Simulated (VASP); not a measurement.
SrP:

```
CELL_PARAMETERS angstrom
1.90915 -2.41687 0.00000
1.90915 2.41687 0.00000
0.00000 0.00000 6.45844
ATOMIC_POSITIONS crystal
Sr 0.00000 0.00000 0.00000
P 0.50000 0.50000 0.50000
```

The cell was built by a generator and needn't be a form met in nature.

| Item | Value |
| --- | --- |
| Program | VASP 6.6.1 |
| Task | relaxation of cell and atoms |
| Functional | PBE |
| Potentials or basis | VASP PAW PBE potentials, release 64 (Sr_sv, P) |
| Cutoff | 600 eV |
| k mesh | 9 × 9 × 4 |
| Occupations | gaussian, width 0.05 eV |
| Spin | no spin polarisation |

At the start: pressure -2.9 GPa; volume 29.80 Å³/atom.

Question: How do energy, volume and symmetry change on relaxing?

Answer: Over 28 steps the energy falls by 1477.6 meV/atom and the volume is 25.49 Å³/atom (-14.5 %); space group P4/mmm (No. 123, to 0.05 Å).

The path:
| step | energy change (eV) | largest force (eV/Å) | pressure (GPa) | volume (Å³) |
| --- | --- | --- | --- | --- |
| 1 | 0.0000 | 0.0000 | -2.90 | 59.60 |
| 2 | -1.4006 | 0.0000 | -3.38 | 54.18 |
| 3 | 3.1086 | 0.0000 | 108.85 | 27.89 |
| 4 | -2.3413 | 0.0000 | -0.04 | 49.67 |
| 5 | -2.1243 | 0.0000 | 23.35 | 39.99 |
| 6 | -2.5642 | 0.0000 | 13.27 | 43.30 |
| 7 | -2.6680 | 0.0000 | 5.05 | 46.62 |
| 8 | -2.6821 | 0.0000 | 8.59 | 45.07 |
| 9 | -2.9206 | 0.0000 | -0.77 | 52.95 |
| 10 | -2.9229 | 0.0000 | -0.04 | 52.09 |
| 11 | -2.9235 | 0.0000 | 0.14 | 51.88 |
| 12 | -2.8816 | 0.0000 | 3.67 | 48.48 |
| 13 | -2.9243 | 0.0000 | 0.35 | 51.63 |
| 14 | -2.9240 | 0.0000 | 1.12 | 50.83 |
| 15 | -2.9247 | 0.0000 | 0.55 | 51.42 |
| 16 | -2.9248 | 0.0000 | 0.67 | 51.30 |
| 17 | -2.9426 | 0.0000 | -0.16 | 51.71 |
| 18 | -2.9457 | 0.0000 | -0.61 | 51.92 |
| 19 | -2.9512 | 0.0000 | 0.02 | 51.04 |
| 20 | -2.9517 | 0.0000 | 0.29 | 50.70 |
| 21 | -2.9538 | 0.0000 | 0.08 | 50.94 |
| 22 | -2.9542 | 0.0000 | -0.12 | 51.21 |
| 23 | -2.9543 | 0.0000 | -0.07 | 51.15 |
| 24 | -2.9549 | 0.0000 | -0.08 | 51.11 |
| 25 | -2.9551 | 0.0000 | -0.07 | 51.07 |
| 26 | -2.9552 | 0.0000 | -0.08 | 51.07 |
| 27 | -2.9551 | 0.0000 | 0.13 | 50.87 |
| 28 | -2.9552 | 0.0000 | 0.02 | 50.98 |

Final structure:
```cif
data_structure
_symmetry_space_group_name_H-M 'P 1'
_symmetry_Int_Tables_number 1
_cell_length_a 3.5468
_cell_length_b 3.5468
_cell_length_c 4.0523
_cell_angle_alpha 90.000
_cell_angle_beta 90.000
_cell_angle_gamma 90.107
_cell_volume 50.98
loop_
_atom_site_label
_atom_site_type_symbol
_atom_site_fract_x
_atom_site_fract_y
_atom_site_fract_z
_atom_site_occupancy
Sr1 Sr 0.00000 0.00000 0.00000 1
P1 P 0.50000 0.50000 0.50000 1
```

The PBE cell relaxation behind this (2 atoms in its input) needed 11 min of wall time on one MPI rank of Intel Xeon Platinum 8488C (Sapphire Rapids). The command was `mpirun -np 1 vasp_std > vasp.out`. The host was shared with other jobs.
